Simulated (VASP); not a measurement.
Given:

```xyz
63
Lattice="7.1466 0.0000 0.0000 0.0000 7.1466 0.0000 0.0000 0.0000 7.1466" Properties=species:S:1:pos:R:3 pbc="T T T"
C      3.5733     0.0000     0.0000
C      4.4173     0.8743     0.9392
C      5.3612     1.7684     0.0039
C      6.2253     2.7107     0.8775
C      5.3638    -0.0495     1.8040
C      6.2242     0.9366     2.6674
C      0.0000     0.0000     0.0000
C      0.8933     0.8933     0.8933
C      1.7866     1.7866     0.0000
C      2.6957     2.6481     0.8755
C      3.6121     3.5315     0.0247
C      4.4228     4.4898     0.9176
C      5.3599     5.3599     0.0000
C      6.2532     6.2532     0.8933
C      1.7866     0.0000     1.7866
C      2.7299     0.8721     2.6761
C      3.5968     1.8311     1.7541
C      5.3311     3.5365     1.7575
C      6.3029     4.4412     2.6409
C      3.5735    -0.0044     3.5968
C      4.4787     0.9054     4.4316
C      5.3638     1.7486     3.5385
C      6.2482     2.6729     4.4900
C      5.3599     0.0000     5.3599
C      6.2532     0.8933     6.2532
C      0.0000     3.5733     0.0000
C      0.8933     4.4666     0.8933
C      1.7866     5.3599     0.0000
C      2.6800     6.2532     0.8933
C      0.0000     1.7866     1.7866
C      0.8933     2.6800     2.6800
C      1.7720     3.5672     1.8142
C      2.6929     4.4263     2.6951
C      3.6202     5.3336     1.7759
C      4.4666     6.2532     2.6800
C      0.0000     0.0000     3.5733
C      0.8933     0.8933     4.4666
C      1.8293     1.7668     3.5707
C      2.7040     2.6951     4.4433
C      4.4241     4.4372     4.5055
C      5.3512     5.3303     3.5579
C      6.2532     6.2532     4.4666
C      1.7866     0.0000     5.3599
C      2.6800     0.8933     6.2532
C      3.5707     1.7518     5.3651
C      4.4666     2.6800     6.2532
C      5.4058     3.5428     5.3616
C      6.2532     4.4666     6.2532
C      0.0000     5.3599     1.7866
C      0.8933     6.2532     2.6800
C      0.0000     3.5733     3.5733
C      0.8933     4.4666     4.4666
C      1.7866     5.3599     3.5733
C      2.6800     6.2532     4.4666
C      0.0000     1.7866     5.3599
C      0.8933     2.6800     6.2532
C      1.7866     3.5733     5.3599
C      2.6800     4.4666     6.2532
C      3.5733     5.3599     5.3599
C      4.4666     6.2532     6.2532
C      0.0000     5.3599     5.3599
C      0.8933     6.2532     6.2532
Si     3.5622     3.6139     3.5964
```
Cell charge -1.

Method: PBE GGA, VASP's PBE PAW potentials (set 64) (plane waves; VASP). Run with PREC = Normal, LREAL = Auto, ISYM = 0, NELECT = 253.0, EDIFF = 1E-5, 400 eV cut-off, 1×1×1 Γ-centred mesh, Gaussian smearing of 0.050 eV, potentials C Si. Starting moments (MAGMOM): 63*0.0476. The cell's moment is fixed (NUPDOWN = 3). This is a high-spin excited state: the negative silicon-vacancy centre in diamond has a doublet ground state (1 μB), so the relaxed positions and energies below are those of the quartet.

At this cut-off the stress carries a Pulay error, which pulls relaxed volumes low. The cell is charged, with a uniform compensating background. The supercell is sampled at Γ alone, which is coarse: total energies, pressure and levels can be off, energies of defects by several tenths of an eV.

**Question.** The ions are relaxed. Give the cell that the relaxation ends in.

**Answer.** 
```xyz
63
Lattice="7.1466 0.0000 0.0000 0.0000 7.1466 0.0000 0.0000 0.0000 7.1466" Properties=species:S:1:pos:R:3 pbc="T T T"
C      3.5523     7.1442     0.0024
C      4.4384     0.9318     0.9367
C      5.3405     1.8030     0.0364
C      6.2116     2.7052     0.9366
C      5.3404     0.0315     1.8079
C      6.2115     0.9320     2.7100
C      7.1120     0.0315     0.0366
C      0.8491     0.9030     0.9080
C      1.7577     1.7779     7.1365
C      2.6352     2.6762     0.8727
C      3.5729     3.5703     7.1429
C      4.4672     4.5084     0.8726
C      5.3657     5.3859     7.1365
C      6.2404     6.2943     0.9079
C      1.7577     7.1318     1.7827
C      2.6352     0.8679     2.6811
C      3.4577     1.7765     1.7811
C      5.3670     3.6860     1.7810
C      6.2754     4.5084     2.6811
C      3.5731     7.1381     3.5753
C      4.4673     0.8679     4.5132
C      5.3670     1.7765     3.6907
C      6.2756     2.6762     4.5133
C      5.3656     7.1316     5.3906
C      6.2405     0.9029     6.2991
C      7.1460     3.5910     0.0025
C      0.8708     4.4806     0.8774
C      1.7879     5.3555     7.1154
C      2.6629     6.2727     0.8774
C      7.1120     1.8032     1.8078
C      0.8783     2.6878     2.6925
C      1.7540     3.5812     1.7542
C      2.6624     4.4810     2.5769
C      3.5623     5.3894     1.7541
C      4.4559     6.2651     2.6926
C      7.1460     7.1442     3.5957
C      0.8708     0.8727     4.4853
C      1.7540     1.7496     3.5859
C      2.6624     2.5721     4.4859
C      4.5714     4.4810     4.4860
C      5.3941     5.3894     3.5859
C      6.2709     6.2727     4.4854
C      1.7878     7.1105     5.3604
C      2.6628     0.8727     6.2773
C      3.5623     1.7495     5.3943
C      4.4558     2.6875     6.2699
C      5.3940     3.5812     5.3945
C      6.2708     4.4807     6.2774
C      0.0119     5.3858     1.7827
C      0.8829     6.2607     2.6718
C      0.0054     3.5703     3.5752
C      0.9174     4.4550     4.4597
C      1.8180     5.3254     3.5580
C      2.6885     6.2260     4.4598
C      0.0119     1.7779     5.3906
C      0.8828     2.6669     6.2653
C      1.8180     3.5531     5.3304
C      2.6885     4.4550     6.2308
C      3.5903     5.3254     5.3304
C      4.4766     6.2606     6.2654
C      0.0331     5.3557     5.3605
C      0.9163     6.2272     6.2319
Si     4.0167     3.1271     3.1317
```
Cell charge -1. The cell ends with 3.00 μB, on the first 30 sites 0.04 0.02 0.02 0.02 0.02 0.02 0.05 0.02 0.03 0.01 0.01 0.01 0.03 0.02 0.03 0.01 0.12 0.12 0.01 0.01 0.01 0.12 0.01 0.03 0.02 0.04 0.03 0.02 0.03 0.02 μB.

**Question.** How much energy does the relaxation gain?

**Answer.** The energy (σ→0) changes by -143.5 meV/atom, in 24 ionic steps.

```csv
step,E(σ→0) (eV),max force (eV/Å),pressure (GPa),volume (Å³)
1,-536.2029,16.287,17.40,365.00
2,-528.9784,11.035,19.66,365.00
3,-542.5548,3.997,11.84,365.00
4,-542.7082,3.121,11.89,365.00
5,-542.7468,2.887,11.98,365.00
6,-543.1592,2.637,12.32,365.00
7,-543.5644,1.704,11.95,365.00
8,-544.0333,1.468,11.65,365.00
9,-544.0471,1.418,11.60,365.00
10,-544.4003,1.530,10.81,365.00
11,-544.4149,1.825,10.71,365.00
12,-544.7637,1.883,9.94,365.00
13,-544.8610,1.684,9.63,365.00
14,-545.1431,0.516,9.02,365.00
15,-545.1481,0.580,8.96,365.00
16,-545.2213,0.248,8.96,365.00
17,-545.2226,0.288,8.96,365.00
18,-545.2358,0.244,8.97,365.00
19,-545.2359,0.242,8.97,365.00
20,-545.2408,0.169,8.97,365.00
21,-545.2414,0.137,8.97,365.00
22,-545.2426,0.055,8.98,365.00
23,-545.2426,0.055,8.98,365.00
24,-545.2429,0.029,8.98,365.00
```

The cell is a supercell with a defect, built from C (diamond): Si_C-vac_C, charge -1.
